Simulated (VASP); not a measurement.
# Al32H4CO49 in VASP: single point with PBE+D3(BJ)

Aim: the single point of Al32H4CO49 with PBE+D3(BJ).

Everything below comes from runs of VASP 6.6.1. Logs are shortened: lines on timing, memory, paths and dates and some standing lists are left out, and cuts for length are marked.

## (1) The slab as given

The cell holds a slab with vacuum, 86 atoms: a = 9.518 Å, b = 9.518 Å, c = 23.672 Å, α = 90.00°, β = 90.00°, γ = 120.00°.

The cell was built by a generator and needn't be a form met in nature.

## (2) Single point, PBE+D3(BJ)

File INCAR:

```
SYSTEM = Al32H4CO49
PREC = Accurate ; ENCUT = 400
EDIFF = 1E-7 ; ISMEAR = 0
SIGMA = 0.05 ; LREAL = Auto
LASPH = .True. ; NELM = 100
ALGO = Normal ; ISIF = 2
LWAVE = .False. ; LCHARG = .False.
GGA = PE ; IVDW = 12
ISYM = 0 ; LUSENCCL = .False.
```

File KPOINTS:

```
Automatic mesh
0
Gamma
  1 1 1
  0 0 0
```

File POSCAR:

```
Al32H4CO49
1.0
    9.5180000000      0.0000000000      0.0000000000
   -4.7590000000      8.2428297932      0.0000000000
    0.0000000000      0.0000000000     23.6715122133
Al O C H
32 49 1 4
Direct
    0.0000000000      0.0000000000      0.1970793680
    0.3333333333      0.1666666667      0.3800137447
    0.3333333333      0.1666666667      0.2678822892
    0.1666666667      0.3333333333      0.4508166659
    0.0000000000      0.0000000000      0.3593494775
    0.3333333333      0.1666666667      0.1056121796
    0.1666666667      0.3333333333      0.1764151008
    0.1666666667      0.3333333333      0.2885465564
    0.0000000000      0.5000000000      0.1970793680
    0.3333333333      0.6666666667      0.3800137447
    0.3333333333      0.6666666667      0.2678822892
    0.1666666667      0.8333333333      0.4508166659
    0.0000000000      0.5000000000      0.3593494775
    0.3333333333      0.6666666667      0.1056121796
    0.1666666667      0.8333333333      0.1764151008
    0.1666666667      0.8333333333      0.2885465564
    0.5000000000      0.0000000000      0.1970793680
    0.8333333333      0.1666666667      0.3800137447
    0.8333333333      0.1666666667      0.2678822892
    0.6666666667      0.3333333333      0.4508166659
    0.5000000000      0.0000000000      0.3593494775
    0.8333333333      0.1666666667      0.1056121796
    0.6666666667      0.3333333333      0.1764151008
    0.6666666667      0.3333333333      0.2885465564
    0.5000000000      0.5000000000      0.1970793680
    0.8333333333      0.6666666667      0.3800137447
    0.8333333333      0.6666666667      0.2678822892
    0.6666666667      0.8333333333      0.4508166659
    0.5000000000      0.5000000000      0.3593494775
    0.8333333333      0.6666666667      0.1056121796
    0.6666666667      0.8333333333      0.1764151008
    0.6666666667      0.8333333333      0.2885465564
    0.1531200000      0.0000000000      0.1410136402
    0.0000000000      0.1531200000      0.1410136402
    0.3468800000      0.3468800000      0.1410136402
    0.4864533333      0.1666666667      0.3239480170
    0.3333333333      0.3197866667      0.3239480170
    0.1802133333      0.0135466667      0.3239480170
    0.3468800000      0.0000000000      0.4154152053
    0.0000000000      0.3468800000      0.4154152053
    0.1531200000      0.1531200000      0.4154152053
    0.0135466667      0.3333333333      0.2324808286
    0.1666666667      0.1802133333      0.2324808286
    0.3197866667      0.4864533333      0.2324808286
    0.1531200000      0.5000000000      0.1410136402
    0.0000000000      0.6531200000      0.1410136402
    0.3468800000      0.8468800000      0.1410136402
    0.4864533333      0.6666666667      0.3239480170
    0.3333333333      0.8197866667      0.3239480170
    0.1802133333      0.5135466667      0.3239480170
    0.3468800000      0.5000000000      0.4154152053
    0.0000000000      0.8468800000      0.4154152053
    0.1531200000      0.6531200000      0.4154152053
    0.0135466667      0.8333333333      0.2324808286
    0.1666666667      0.6802133333      0.2324808286
    0.3197866667      0.9864533333      0.2324808286
    0.6531200000      0.0000000000      0.1410136402
    0.5000000000      0.1531200000      0.1410136402
    0.8468800000      0.3468800000      0.1410136402
    0.9864533333      0.1666666667      0.3239480170
    0.8333333333      0.3197866667      0.3239480170
    0.6802133333      0.0135466667      0.3239480170
    0.8468800000      0.0000000000      0.4154152053
    0.5000000000      0.3468800000      0.4154152053
    0.6531200000      0.1531200000      0.4154152053
    0.5135466667      0.3333333333      0.2324808286
    0.6666666667      0.1802133333      0.2324808286
    0.8197866667      0.4864533333      0.2324808286
    0.6531200000      0.5000000000      0.1410136402
    0.5000000000      0.6531200000      0.1410136402
    0.8468800000      0.8468800000      0.1410136402
    0.9864533333      0.6666666667      0.3239480170
    0.8333333333      0.8197866667      0.3239480170
    0.6802133333      0.5135466667      0.3239480170
    0.8468800000      0.5000000000      0.4154152053
    0.5000000000      0.8468800000      0.4154152053
    0.6531200000      0.6531200000      0.4154152053
    0.5135466667      0.8333333333      0.2324808286
    0.6666666667      0.6802133333      0.2324808286
    0.8197866667      0.9864533333      0.2324808286
    0.6666666667      0.8333333333      0.5331008894
    0.5310560981      0.7394137556      0.5675875338
    0.7595125997      0.8976354812      0.5567122105
    0.5491672309      0.6559992391      0.5944094921
    0.4294775598      0.6690690166      0.5392836682
    0.5022201613      0.8153955510      0.5944123924
```

Potentials or basis: VASP PAW PBE potentials, release 64 (Al, O, C, H).

On the command line:

```
$ cat potpaw_PBE.64/Al/POTCAR potpaw_PBE.64/O/POTCAR potpaw_PBE.64/C/POTCAR potpaw_PBE.64/H/POTCAR > POTCAR
$ mpirun -np 1 vasp_gam > vasp.out
```

OUTCAR:

```text
SYSTEM = Al32H4CO49
   PREC = Accurate
   ENCUT = 400
   EDIFF = 1E-7
   ISMEAR = 0
   LREAL = Auto
   LASPH = .True.
   NELM = 100
   ISIF = 2
   GGA = PE
   IVDW = 12
   ISYM = 0
 IVDW          = 12

 ion  position               nearest neighbor table
   1  0.000  0.000  0.197-  80 1.85  43 1.85  54 1.85  71 1.97  34 1.97  33 1.97   7 2.79  31 2.79
                            15 2.79  27 3.22   3 3.22  19 3.22
   2  0.333  0.167  0.380-  41 1.85  64 1.85  39 1.85  37 1.97  38 1.97  36 1.97   3 2.65  29 2.79
                             5 2.79  21 2.79   4 3.22  12 3.22  20 3.22
   3  0.333  0.167  0.268-  43 1.85  66 1.85  56 1.85  37 1.97  38 1.97  36 1.97   2 2.65   8 2.79
                            16 2.79  24 2.79  25 3.22   1 3.22  17 3.22
   4  0.167  0.333  0.451-  41 1.85  51 1.85  40 1.85   2 3.22  10 3.22  18 3.22
   5  0.000  0.000  0.359-  38 1.85  73 1.85  60 1.85  41 1.97  52 1.97  63 1.97  26 2.79   2 2.79
                            18 2.79   8 3.22  32 3.22  16 3.22
   6  0.333  0.167  0.106-  35 1.85  33 1.85  58 1.85   7 3.22  15 3.22  23 3.22
   7  0.167  0.333  0.176-  35 1.85  34 1.85  45 1.85  43 1.97  44 1.97  42 1.97   8 2.65   1 2.79
                            25 2.79   9 2.79   6 3.22  14 3.22  22 3.22
   8  0.167  0.333  0.289-  37 1.85  60 1.85  50 1.85  43 1.97  44 1.97  42 1.97   7 2.65   3 2.79
                            11 2.79  19 2.79   5 3.22  29 3.22  13 3.22
   9  0.000  0.500  0.197-  68 1.85  55 1.85  42 1.85  59 1.97  46 1.97  45 1.97  15 2.79  23 2.79
                             7 2.79  19 3.22  11 3.22  27 3.22
  10  0.333  0.667  0.380-  53 1.85  76 1.85  51 1.85  49 1.97  50 1.97  48 1.97  11 2.65  21 2.79
[... 16 lines left out ...]
                            32 2.79   8 2.79   9 3.22  17 3.22   1 3.22
  20  0.667  0.333  0.451-  65 1.85  75 1.85  64 1.85  18 3.22  26 3.22   2 3.22
  21  0.500  0.000  0.359-  62 1.85  49 1.85  36 1.85  65 1.97  76 1.97  39 1.97  10 2.79  18 2.79
                             2 2.79  24 3.22  16 3.22  32 3.22
  22  0.833  0.167  0.106-  59 1.85  57 1.85  34 1.85  23 3.22  31 3.22   7 3.22
  23  0.667  0.333  0.176-  59 1.85  58 1.85  69 1.85  67 1.97  68 1.97  66 1.97  24 2.65  17 2.79
                             9 2.79  25 2.79  22 3.22  30 3.22   6 3.22
  24  0.667  0.333  0.289-  61 1.85  36 1.85  74 1.85  67 1.97  68 1.97  66 1.97  23 2.65  19 2.79
                            27 2.79   3 2.79  21 3.22  13 3.22  29 3.22
  25  0.500  0.500  0.197-  44 1.85  79 1.85  66 1.85  70 1.97  35 1.97  69 1.97  31 2.79   7 2.79
                            23 2.79   3 3.22  27 3.22  11 3.22
  26  0.833  0.667  0.380-  77 1.85  52 1.85  75 1.85  73 1.97  74 1.97  72 1.97  27 2.65   5 2.79
                            29 2.79  13 2.79  28 3.22  20 3.22  12 3.22
  27  0.833  0.667  0.268-  79 1.85  54 1.85  68 1.85  73 1.97  74 1.97  72 1.97  26 2.65  32 2.79
                            24 2.79  16 2.79   1 3.22  25 3.22   9 3.22
  28  0.667  0.833  0.451-  77 1.85  63 1.85  76 1.85  81 1.95  26 3.22  18 3.22  10 3.22
  29  0.500  0.500  0.359-  74 1.85  37 1.85  48 1.85  64 1.97  77 1.97  51 1.97   2 2.79  26 2.79
                            10 2.79  32 3.22   8 3.22  24 3.22
  30  0.833  0.667  0.106-  71 1.85  69 1.85  46 1.85  31 3.22  23 3.22  15 3.22
  31  0.667  0.833  0.176-  71 1.85  70 1.85  57 1.85  79 1.97  80 1.97  78 1.97  32 2.65  25 2.79
                             1 2.79  17 2.79  30 3.22  22 3.22  14 3.22
  32  0.667  0.833  0.289-  73 1.85  48 1.85  62 1.85  79 1.97  80 1.97  78 1.97  31 2.65  27 2.79
                            19 2.79  11 2.79  29 3.22   5 3.22  21 3.22
  33  0.153  0.000  0.141-   6 1.85  15 1.85   1 1.97
  34  0.000  0.153  0.141-   7 1.85  22 1.85   1 1.97
  35  0.347  0.347  0.141-   6 1.85   7 1.85  25 1.97
  36  0.486  0.167  0.324-  21 1.85  24 1.85   2 1.97   3 1.97
  37  0.333  0.320  0.324-  29 1.85   8 1.85   2 1.97   3 1.97
  38  0.180  0.014  0.324-   5 1.85  16 1.85   2 1.97   3 1.97
  39  0.347  0.000  0.415-  12 1.85   2 1.85  21 1.97
  40  0.000  0.347  0.415-  18 1.85   4 1.85  13 1.97
  41  0.153  0.153  0.415-   4 1.85   2 1.85   5 1.97
  42  0.014  0.333  0.232-  19 1.85   9 1.85   8 1.97   7 1.97
[... 30 lines left out ...]
  73  0.833  0.820  0.324-   5 1.85  32 1.85  26 1.97  27 1.97
  74  0.680  0.514  0.324-  29 1.85  24 1.85  26 1.97  27 1.97
  75  0.847  0.500  0.415-  20 1.85  26 1.85  13 1.97
  76  0.500  0.847  0.415-  10 1.85  28 1.85  21 1.97
  77  0.653  0.653  0.415-  28 1.85  26 1.85  29 1.97
  78  0.514  0.833  0.232-  11 1.85  17 1.85  32 1.97  31 1.97
  79  0.667  0.680  0.232-  27 1.85  25 1.85  32 1.97  31 1.97
  80  0.820  0.986  0.232-   1 1.85  19 1.85  32 1.97  31 1.97
  81  0.667  0.833  0.533-  83 0.96  82 1.41  28 1.95
  82  0.531  0.739  0.568-  85 1.09  86 1.10  84 1.10  81 1.41
  83  0.760  0.898  0.557-  81 0.96
  84  0.549  0.656  0.594-  82 1.10
  85  0.429  0.669  0.539-  82 1.09
  86  0.502  0.815  0.594-  82 1.10
[... 236 lines left out ...]
   ISPIN  =      1    spin polarized calculation?
   LNONCOLLINEAR =      F non collinear calculations
   LSORBIT =      F    spin-orbit coupling
   LASPH  =      T    aspherical Exc in radial PAW
   ENCUT  =  400.0 eV  29.40 Ry    5.42 a.u.  15.52 15.52 38.60*2*pi/ulx,y,z
   NELM   =    100;   NELMIN=  2; NELMDL= -5     # of ELM steps
   EDIFF  = 0.1E-06   stopping-criterion for ELM
   LREAL  =      T    real-space projection
   EDIFFG = 0.1E-05   stopping-criterion for IOM
   NSW    =      0    number of steps for IOM
   IBRION =     -1    ionic relax: 0-MD 1-quasi-New 2-CG
   NFREE  =      0    steps in history (QN), initial steepest desc. (CG)
   ISIF   =      2    stress and relaxation
   ISYM   =      0    0-nonsym 1-usesym 2-fastsym
   POTIM  = 0.5000    time-step for ionic-motion
   TEBEG  =    0.0;   TEEND  =   0.0 temperature during run
   PSTRESS=    0.0 pullay stress
   NELECT =     398.0000    total number of electrons
   NUPDOWN=      -1.0000    fix difference up-down
   EMIN   =  10.00;   EMAX   =-10.00  energy-range for DOS
[... 5 lines left out ...]
     AMIX     =   0.40;   BMIX     =  1.00
     AMIX_MAG =   1.60;   BMIX_MAG =  1.00
  volume/ion in A,a.u.               =      21.59       145.73
  Fermi-wavevector in a.u.,A,eV,Ry     =   0.979685  1.851336 13.058639  0.959783
  Thomas-Fermi vector in A             =   2.110557
   LORBIT       =      0    0 simple, 1 ext, 2 COOP (PROOUT), +10 PAW based schemes
   GGA     = PE    functional components
   LHFCALC =     F    Hartree Fock is set to
   AEXX    =    0.0000 exact exchange contribution
   IVDW    =    12    specifies the selected vdW correction
   LEPSILON=     F    determine dielectric tensor
   LRPA    =     F    only Hartree local field effects (RPA)
 non-spin polarized calculation
 Gauss-broadening in eV      SIGMA  =   0.05
  energy-cutoff  :      400.00
  volume of cell :     1857.15
 maximum number of plane-waves:     16839
 NGX is ok and might be reduce to    64
   NGX = 31   NGY = 31   NGZ = 77

 number of electron     397.9999984 magnetization

 Free energy of the ion-electron system (eV)
  ---------------------------------------------------
  ext. energy  EPLUGINS =         0.00000000
  ---------------------------------------------------
  free energy    TOTEN  =      -596.14057903 eV

  energy without entropy =     -596.11509413  energy(sigma->0) =     -596.12783658

 E-fermi :   0.9040     XC(G=0):  -5.4494

 val. band max:        0.8462070151   @ k =   0.0000   0.0000   0.0000
 cond. band min:       0.9511269181   @ k =   0.0000   0.0000   0.0000
 fundamental gap:      0.1049199030
 Fermi energy:         0.9039880328

 k-point     1 :       0.0000    0.0000    0.0000
  band No.  band energies     occupation
      1     -24.3699      2.00000
      2     -18.8713      2.00000
      3     -18.0225      2.00000
      4     -18.0051      2.00000
      5     -18.0048      2.00000
      6     -17.9867      2.00000
[... 203 lines left out ...]
    210       4.0632      0.00000
    211       4.2805      0.00000
 [bands above 211 left out]

------------------------ aborting loop because EDIFF is reached ----------------------------------------

 Edisp (eV)  -14.42198

 E8    (eV) :    -5.5761

  FORCE on cell =-STRESS in cart. coord.  units (eV):
  Direction    XX          YY          ZZ          XY          YZ          ZX
  --------------------------------------------------------------------------------------
  -------------------------------------------------------------------------------------
  Total     -22.43952   -22.69382   -87.70637     1.35793    -0.41027    -0.49386
  in kB     -19.35869   -19.57808   -75.66476     1.17150    -0.35394    -0.42606
  external pressure =      -38.20 kB  Pullay stress =        0.00 kB

 VOLUME and BASIS-vectors are now :
 -----------------------------------------------------------------------------
  energy-cutoff  :      400.00
  volume of cell :     1857.15
      direct lattice vectors                 reciprocal lattice vectors
     9.518000000  0.000000000  0.000000000     0.105064089  0.060658780 -0.000000000
    -4.759000000  8.242829793  0.000000000     0.000000000  0.121317560  0.000000000
     0.000000000  0.000000000 23.671512213     0.000000000 -0.000000000  0.042244872

 POSITION                                       TOTAL-FORCE (eV/Angst)
 -----------------------------------------------------------------------------------
      0.00000      0.00000      4.66517        -0.010791     -0.005827     -2.005332
      2.37950      1.37380      8.99550         0.012050     -0.004087      0.684197
      2.37950      1.37380      6.34118         0.005301     -0.002606     -0.096018
      0.00000      2.74761     10.67151        -0.043945     -0.078384     -6.399984
      0.00000      0.00000      8.50635        -0.338963     -0.030097      2.047668
      2.37950      1.37380      2.50000         0.000104     -0.000005      6.526847
[... 78 lines left out ...]
      0.90367      5.51502     12.76566        -0.212464     -0.190434     -0.203406
      0.89966      6.72117     14.07064        -0.069013      0.216210     -0.006414
 -----------------------------------------------------------------------------------
    total drift:                               -0.000085      0.000079     -0.006900

  FREE ENERGIE OF THE ION-ELECTRON SYSTEM (eV)
  ---------------------------------------------------
  free  energy   TOTEN  =      -610.5625561658 eV

  energy  without entropy=     -610.5370712636  energy(sigma->0) =     -610.54981371
```

Run time: 3 min. Hardware: 1 × NVIDIA H100 80GB with 1 thread of AMD EPYC 7R13 (Zen 3), shared host; peak memory 1.9 GiB.

Results:

* Free energy: -610.5626 eV
* Largest force: 6.527 eV/Å
* Band gap on the k mesh: 0.10 eV, direct
* Dispersion energy per atom: -0.168 eV

Forces in eV/Å, atoms in the order of the input:
```
Al  -0.011 -0.006 -2.005
Al   0.012 -0.004  0.684
Al   0.005 -0.003 -0.096
Al  -0.044 -0.078 -6.400
Al  -0.339 -0.030  2.048
Al   0.000  0.000  6.527
Al  -0.002  0.001 -0.759
Al  -0.038 -0.039  0.059
Al  -0.001  0.000 -2.014
Al   0.170  0.325  0.689
Al   0.049  0.039 -0.024
Al   0.019  0.010 -6.420
Al  -0.022 -0.007  1.938
Al   0.000  0.000  6.526
Al   0.000 -0.001 -0.759
Al   0.049 -0.014  0.066
Al   0.010 -0.006 -2.005
Al   0.148 -0.302  0.738
Al   0.003 -0.056 -0.022
Al  -0.006  0.036 -6.437
Al   0.186 -0.264  2.049
Al   0.001  0.000  6.526
Al   0.002  0.001 -0.757
Al  -0.015  0.056  0.073
Al   0.002  0.012 -2.004
Al  -0.371 -0.010  0.748
Al  -0.057  0.017 -0.017
Al   0.107  0.091 -5.831
Al   0.202  0.334  2.045
Al  -0.001 -0.001  6.526
Al   0.000 -0.001 -0.743
Al   0.002 -0.002  0.184
O    1.894  0.599 -1.448
O   -1.466  1.341 -1.448
O   -0.428 -1.940 -1.447
O    0.083 -0.126 -0.085
O    0.055  0.146 -0.071
O   -0.155 -0.012 -0.081
O   -1.916 -0.574  1.449
O    1.466 -1.270  1.428
O    0.470  1.948  1.440
O   -0.105  0.147  0.100
O   -0.049 -0.154  0.114
O    0.159  0.004  0.102
O    1.893  0.600 -1.449
O   -1.467  1.340 -1.449
O   -0.429 -1.940 -1.448
O    0.024 -0.195 -0.212
O   -0.069  0.137 -0.186
O   -0.183 -0.047 -0.070
O   -1.919 -0.651  1.549
O    1.542 -1.306  1.493
O    0.401  1.895  1.459
O   -0.084  0.137  0.100
O   -0.073 -0.167  0.101
O    0.158  0.034  0.112
O    1.894  0.600 -1.452
O   -1.466  1.340 -1.448
O   -0.427 -1.940 -1.449
O    0.158 -0.008 -0.184
O    0.061  0.183 -0.085
O   -0.180  0.057 -0.208
O   -1.748 -0.431  1.400
O    1.439 -1.373  1.457
O    0.370  1.983  1.479
O   -0.112  0.119  0.111
O   -0.075 -0.142  0.100
O    0.183  0.018  0.097
O    1.894  0.599 -1.449
O   -1.467  1.339 -1.452
O   -0.427 -1.940 -1.451
O    0.139 -0.136 -0.079
O    0.145  0.133 -0.213
O   -0.082 -0.133 -0.203
O   -1.825 -0.625  1.443
O    1.241 -1.379  1.398
O    0.481  1.703  1.301
O   -0.110  0.141  0.080
O   -0.068 -0.165  0.079
O    0.178  0.026  0.081
O    0.470  0.470 -0.801
C   -1.019 -0.939  0.646
H    0.560  0.513 -0.168
H    0.210 -0.087 -0.007
H   -0.212 -0.190 -0.203
H   -0.069  0.216 -0.006
```

Caveat: the cutoff is under 1.25 times the usual one of these potentials, so pressure, stress and relaxed cells hold a basis-set (Pulay) error.
